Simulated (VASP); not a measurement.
Calculation: PBEsol GGA, VASP's PBE PAW potentials (set 64) (plane waves; VASP 6.6.1).

The input files of a VASP run:

KPOINTS:
```
Regular mesh
0
G
 11 11 5
```

### INCAR
```
! general
SYSTEM  = HgS
PREC    = Accurate
ENCUT   = 400   ! plane-wave cut-off (eV)
LREAL   = F
LASPH   = T
NBANDS  = 96

! electronic loop
EDIFF   = 1E-7   ! SCF stop (eV)
NELM    = 100
ALGO    = Normal
LMAXMIX = 6   ! l cut-off of mixed one-centre charges

! smearing
ISMEAR  = 0
SIGMA   = 0.01

! functional
GGA     = PS

! output
LWAVE   = F
LCHARG  = F
NEDOS   = 1001

! other
LOPTICS = T
CSHIFT  = 0.1
```

### POSCAR
```
HgS
1
    2.0718395382    -3.5885310470    -0.0000000000
    2.0718395382     3.5885310470     0.0000000000
    0.0000000000     0.0000000000     9.4245445273
Hg S
3 3
Direct
  0.7101640738   1.0000000000   0.6666670000
  1.0000000000   0.7101640738   0.3333330000
  0.2898359262   0.2898359262   0.0000000000
  0.5019790076   0.0000000000   0.1666670000
  0.0000000000   0.5019790076   0.8333330000
  0.4980209924   0.4980209924   0.5000000000
```

POTCAR, in this order: Hg S (PBE.64 set). Program: vasp_std.

Output

**OSZICAR**
```
       N       E                     dE             d eps       ncg     rms          rms(c)
DAV:   1     0.414694954702E+03    0.41469E+03   -0.17641E+04 13056   0.422E+02
DAV:   2     0.800538871508E+01   -0.40669E+03   -0.34095E+03 14896   0.148E+02
DAV:   3    -0.171536543302E+02   -0.25159E+02   -0.24768E+02 15336   0.418E+01
DAV:   4    -0.173043954391E+02   -0.15074E+00   -0.15067E+00 15040   0.335E+00
DAV:   5    -0.173049631739E+02   -0.56773E-03   -0.56772E-03 15016   0.192E-01    0.173E+01
DAV:   6    -0.158371823575E+02    0.14678E+01   -0.64474E-01 17816   0.673E+00    0.130E+01
DAV:   7    -0.157782666526E+02    0.58916E-01   -0.26810E-01 14896   0.120E+00    0.492E+00
DAV:   8    -0.157682022368E+02    0.10064E-01   -0.31849E-02 15072   0.724E-01    0.569E-01
DAV:   9    -0.157678918033E+02    0.31043E-03   -0.21678E-03 14936   0.181E-01    0.160E-01
DAV:  10    -0.157679063113E+02   -0.14508E-04   -0.17370E-04 14784   0.461E-02    0.824E-02
DAV:  11    -0.157679318200E+02   -0.25509E-04   -0.53311E-05 14784   0.222E-02    0.257E-02
DAV:  12    -0.157679308692E+02    0.95077E-06   -0.20071E-06 14840   0.576E-03    0.840E-03
DAV:  13    -0.157679316894E+02   -0.82022E-06   -0.44657E-07 14816   0.175E-03    0.204E-03
DAV:  14    -0.157679316340E+02    0.55436E-07   -0.29210E-08  8664   0.544E-04
   1 F= -.15767932E+02 E0= -.15767932E+02  d E =-.171993E-13
 imaginary and real dielectric function
```

### OUTCAR
```
------------------------ aborting loop because EDIFF is reached ----------------------------------------
  FORCE on cell =-STRESS in cart. coord.  units (eV):
  Direction    XX          YY          ZZ          XY          YZ          ZX
  --------------------------------------------------------------------------------------
  Total       -0.0199768     -0.0199768     -0.0080789      0.0000000      0.0000000      0.0000000
  in kB       -0.2283880     -0.2283880     -0.0923637      0.0000000      0.0000000      0.0000000
  external PRESSURE =      -0.1830466 kB  Pullay stress =       0.0000000 kB
  volume of cell :      140.14
      direct lattice vectors                 reciprocal lattice vectors
     2.071839538 -3.588531047  0.000000000     0.241331431 -0.139332778  0.000000000
     2.071839538  3.588531047  0.000000000     0.241331431  0.139332778  0.000000000
     0.000000000  0.000000000  9.424544527     0.000000000  0.000000000  0.106105923
  FREE ENERGIE OF THE ION-ELECTRON SYSTEM (eV)
  ---------------------------------------------------
  free  energy   TOTEN  =       -15.7679316340 eV

  energy  without entropy=      -15.7679316340  energy(sigma->0) =      -15.76793163

 plasma frequency squared (from intraband transitions) (eV^2)
  --------------------------------------------------------------------------------------
       0.000      -0.000       0.000
      -0.000       0.000      -0.000
       0.000      -0.000       0.000

 plasma frequency squared (from interband transitions, int dw w eps(2)(w)) (eV^2)
  --------------------------------------------------------------------------------------
     408.880       0.000       0.000       0.000       0.000       0.000
       0.000       0.000     408.880       0.000       0.000       0.000
       0.000      -0.000       0.000      -0.000     407.904       0.000
```
(Selected blocks of OUTCAR.)

The dielectric response may not be converged in the k-mesh; for small gaps it tends to come out too large. Without a dispersion term in the relaxation, distances and binding between the weakly bound layers, chains or molecules are unreliable, and so is what depends on them.

The compound is HgS in the cinnabar structure. It was relaxed first.
